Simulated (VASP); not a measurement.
OSZICAR of a VASP run on CsBr (CsCl type):

OSZICAR:
```
       N       E                     dE             d eps       ncg     rms          rms(c)
DAV:   1     0.911821317757E+02    0.91182E+02   -0.62602E+03   480   0.107E+03
DAV:   2    -0.813869061233E+00   -0.91996E+02   -0.87182E+02   756   0.176E+02
DAV:   3    -0.742148086447E+01   -0.66076E+01   -0.65880E+01   592   0.555E+01
DAV:   4    -0.747540771141E+01   -0.53927E-01   -0.53912E-01   544   0.574E+00
DAV:   5    -0.747580452428E+01   -0.39681E-03   -0.39656E-03   592   0.472E-01    0.301E+00
DAV:   6    -0.310732081924E+01    0.43685E+01   -0.24006E+00   480   0.192E+01    0.131E+00
DAV:   7    -0.155333381750E+01    0.15540E+01   -0.15706E+00   488   0.137E+01    0.103E+00
DAV:   8    -0.171649723476E+01   -0.16316E+00   -0.13898E-01   556   0.331E+00    0.542E-01
DAV:   9    -0.203350484375E+01   -0.31701E+00   -0.73207E-01   480   0.779E+00    0.533E-01
DAV:  10    -0.159092581018E+01    0.44258E+00   -0.78775E-01   480   0.101E+01    0.204E-01
DAV:  11    -0.168991439752E+01   -0.98989E-01   -0.53034E-02   488   0.306E+00    0.797E-02
DAV:  12    -0.176066187363E+01   -0.70747E-01   -0.47522E-02   488   0.280E+00    0.593E-02
DAV:  13    -0.176409066123E+01   -0.34288E-02   -0.20875E-03   540   0.569E-01    0.442E-02
DAV:  14    -0.176419054748E+01   -0.99886E-04   -0.28689E-03   496   0.560E-01    0.619E-02
DAV:  15    -0.176257925607E+01    0.16113E-02   -0.82300E-04   544   0.347E-01    0.537E-02
DAV:  16    -0.176412449849E+01   -0.15452E-02   -0.29289E-04   484   0.227E-01    0.268E-02
DAV:  17    -0.176557990190E+01   -0.14554E-02   -0.90051E-04   480   0.360E-01    0.131E-02
DAV:  18    -0.176571594095E+01   -0.13604E-03   -0.30773E-05   544   0.814E-02    0.140E-02
DAV:  19    -0.176572990383E+01   -0.13963E-04   -0.19722E-06   560   0.184E-02    0.129E-02
DAV:  20    -0.176576044408E+01   -0.30540E-04   -0.24239E-05   492   0.579E-02    0.421E-03
DAV:  21    -0.176576237816E+01   -0.19341E-05   -0.92204E-07   580   0.125E-02    0.219E-03
DAV:  22    -0.176576347628E+01   -0.10981E-05   -0.27766E-07   524   0.698E-03    0.163E-03
DAV:  23    -0.176576386964E+01   -0.39336E-06   -0.32706E-07   504   0.656E-03    0.383E-04
DAV:  24    -0.176576382085E+01    0.48789E-07   -0.21336E-07   488   0.544E-03
   1 F= -.17657638E+01 E0= -.17657638E+01  d E =-.518914E-11
```

Problem. Which electronic solver shows in the log?

Solution. It is blocked Davidson (ALGO = Normal, or the opening steps of other solvers). The INCAR had ALGO = Normal.

Problem. Can the final energy be trusted as converged?

Solution. The run converged. It stopped with EDIFF = 1E-7, NELM = 100 (MS2 meta-GGA, plane waves, VASP's PBE PAW potentials (set 64)).

The compound is CsBr in the CsCl type structure. This cell is one point of a volume scan, at 1.06 of the reference volume.
